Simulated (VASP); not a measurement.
Here is the system:

```xyz
1
Lattice="-1.6058 1.6234 2.4290 1.6058 -1.6234 2.4290 1.6058 1.6234 -2.4290" Properties=species:S:1:pos:R:3 pbc="T T T"
In     0.0000     0.0000     0.0000
```

These are PBE GGA, VASP's PBE PAW potentials (set 64) (plane waves; VASP) values and carry that method's errors. Settings: 400 eV cut-off, 14×14×14 Γ-centred mesh, first-order Methfessel-Paxton smearing of 0.10 eV, potentials In_d.

Problem. Give the stress tensor in GPa (positive for a compressed cell).

Solution. 
```
3.37  0.00  0.00
0.00  3.34  0.00
0.00  0.00  3.80
```
The pressure is its mean diagonal, 3.50 GPa.

The compound is In in the bct structure. The cell was not relaxed at this level.
